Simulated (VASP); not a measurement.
Given:

```
Mn3ZnN
1.0
    3.90200     0.00000     0.00000
    0.00000     3.90200     0.00000
    0.00000     0.00000     3.90200
Mn Zn N
3 1 1
Cartesian
  0.00000   1.95100   1.95100
  1.95100   0.00000   1.95100
  1.95100   1.95100   0.00000
  0.00000   0.00000   0.00000
  1.95100   1.95100   1.95100
```
Starting moments (μB, in the order of the record's atoms Mn Mn Mn Zn N): 4.0 4.0 4.0 0.0 0.0.

All values below come from PBEsol GGA, VASP's PBE PAW potentials (set 64) (plane waves; VASP 6.6.1). Run with 400 eV cut-off, 7×7×7 Γ-centred mesh, Fermi-Dirac smearing of 0.10 eV, potentials Mn_pv Zn N.

At this cut-off the stress carries a Pulay error, which pulls relaxed volumes low. Energy and stress use the plane-wave basis of the starting cell. The moments were started parallel, and other spin orders were not tried in this run.

Problem. The ions, cell shape and volume are relaxed. What does this cell relax into?

Solution. 
```
Mn3ZnN
1.0
    3.72510     0.00000     0.00000
    0.00000     3.72510     0.00000
    0.00000     0.00000     3.72510
Mn Zn N
3 1 1
Direct
  0.00000   0.50000   0.50000
  0.50000   0.00000   0.50000
  0.50000   0.50000   0.00000
  0.00000   0.00000   0.00000
  0.50000   0.50000   0.50000
```
Space group Pm-3m (221), at a tolerance of 0.03 Å. The cell ends with 3.71 μB, on the sites 1.27 1.27 1.27 -0.03 -0.09 μB.

Problem. How do energy and volume change from the first to the last step?

Solution. The energy (σ→0) changes by -124.7 meV/atom and the volume by -13.0 %, in 5 ionic steps.

The structure comes from a measured Mn3ZnN entry (Pm-3m) of the Crystallography Open Database, whose conditions weren't checked. This run relaxes it. Symmetry was kept, so distortions that lower it aren't found. The run is one of a series of settings (EDIFFG = -0.01, IBRION = 2, ISIF = 3, NSW = 50 against the base run), some of them coarse on purpose.
